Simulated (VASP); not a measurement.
Computed with r2SCAN meta-GGA, VASP's PBE PAW potentials (set 64) (plane waves; VASP).

VASP ran on this input.

POSCAR:
```
Sn
1
    0.0000000000     3.1833310803     3.1833310803
    3.1833310803     0.0000000000     3.1833310803
    3.1833310803     3.1833310803     0.0000000000
Sn
2
Direct
  0.0000000000   0.0000000000   0.0000000000
  0.2500000000   0.2500000000   0.2500000000
```

### INCAR
```
SYSTEM = Sn
PREC = Accurate; ENCUT = 480; LREAL = F
LASPH = T
EDIFF = 1E-7; NELM = 100; ALGO = Normal
LMAXMIX = 4; LMIXTAU = T
ISMEAR = 1; SIGMA = 0.1
METAGGA = R2SCAN
IBRION = 2; NSW = 40; ISIF = 3
EDIFFG = -0.01; PSTRESS = 50
LWAVE = F; LCHARG = F
```

KPOINTS:
```
Automatic mesh
0
Gamma
10 10 10
0 0 0
```

POTCAR, in this order: Sn_d (PBE.64 set). Program: vasp_std.

What VASP printed:

**OSZICAR**
```
       N       E                     dE             d eps       ncg     rms          rms(c)
DAV:   1     0.164363214083E+03    0.16436E+03   -0.14871E+04  1692   0.223E+03
DAV:   2    -0.334441505103E+02   -0.19781E+03   -0.19556E+03  1692   0.447E+02
DAV:   3    -0.529443516895E+02   -0.19500E+02   -0.19394E+02  1882   0.150E+02
DAV:   4    -0.535832943320E+02   -0.63894E+00   -0.63828E+00  1968   0.295E+01
DAV:   5    -0.536083558454E+02   -0.25062E-01   -0.25061E-01  2294   0.529E+00    0.535E+00
DAV:   6    -0.494606328579E+02    0.41477E+01   -0.13949E+00  1896   0.219E+01    0.254E+00
DAV:   7    -0.490902869383E+02    0.37035E+00   -0.51967E-01  1782   0.935E+00    0.102E+00
DAV:   8    -0.494287568253E+02   -0.33847E+00   -0.33950E-01  1700   0.613E+00    0.328E-01
DAV:   9    -0.493915121650E+02    0.37245E-01   -0.17317E-02  1762   0.123E+00    0.234E-01
DAV:  10    -0.493883326428E+02    0.31795E-02   -0.17370E-03  1786   0.466E-01    0.207E-01
DAV:  11    -0.493980524996E+02   -0.97199E-02   -0.80737E-03  1714   0.102E+00    0.724E-02
DAV:  12    -0.494016267703E+02   -0.35743E-02   -0.11073E-03  1716   0.493E-01    0.396E-02
DAV:  13    -0.494020151863E+02   -0.38842E-03   -0.18409E-04  1948   0.128E-01    0.239E-02
DAV:  14    -0.494021560999E+02   -0.14091E-03   -0.29355E-04  1700   0.206E-01    0.632E-03
DAV:  15    -0.494022865868E+02   -0.13049E-03   -0.41133E-05  1692   0.729E-02    0.314E-03
DAV:  16    -0.494023228958E+02   -0.36309E-04   -0.15643E-05  1712   0.352E-02    0.373E-03
DAV:  17    -0.494023233469E+02   -0.45105E-06   -0.46208E-07  1410   0.717E-03    0.367E-03
DAV:  18    -0.494023218161E+02    0.15308E-05   -0.26096E-07  1320   0.608E-03    0.520E-03
DAV:  19    -0.494023240949E+02   -0.22788E-05   -0.73764E-07  1316   0.765E-03    0.318E-04
DAV:  20    -0.494023241235E+02   -0.28613E-07   -0.35416E-08   980   0.255E-03
   1 F= -.47388902E+02 E0= -.47388888E+02  d E =-.473889E+02
```

**OUTCAR**
```
------------------------ aborting loop because EDIFF is reached ----------------------------------------
  FORCE on cell =-STRESS in cart. coord.  units (eV):
  Direction    XX          YY          ZZ          XY          YZ          ZX
  --------------------------------------------------------------------------------------
  Total        2.0007617      2.0007617      2.0007617      0.0000000      0.0000000     -0.0000000
  in kB       49.6855979     49.6855979     49.6855979      0.0000000      0.0000000     -0.0000000
  external PRESSURE =      -0.3144021 kB  Pullay stress =      50.0000000 kB
  volume of cell :       64.52
      direct lattice vectors                 reciprocal lattice vectors
     0.000000000  3.183331080  3.183331080    -0.157068174  0.157068174  0.157068174
     3.183331080  0.000000000  3.183331080     0.157068174 -0.157068174  0.157068174
     3.183331080  3.183331080  0.000000000     0.157068174  0.157068174 -0.157068174
 POSITION                                       TOTAL-FORCE (eV/Angst)
 -----------------------------------------------------------------------------------
      0.00000      0.00000      0.00000        -0.000000      0.000000      0.000000
      1.59167      1.59167      1.59167         0.000000     -0.000000     -0.000000
 -----------------------------------------------------------------------------------
    total drift:                               -0.000000      0.000000      0.000000
  FREE ENERGIE OF THE ION-ELECTRON SYSTEM (eV)
  ---------------------------------------------------
  free  energy   TOTEN  =       -49.4023241235 eV

  energy  without entropy=      -49.4022826674  energy(sigma->0) =      -49.40231030
  enthalpy is  TOTEN    =       -47.3889019549 eV   P V=        2.0134221686

 reached required accuracy - stopping structural energy minimisation
```
(Selected blocks of OUTCAR.)

The compound is Sn in the diamond structure, grey tin, stable below 13 °C at ambient pressure only. At 5 GPa white tin is the stable phase, and the diamond structure is kept here by symmetry. It was relaxed first under an external pressure of 5 GPa.
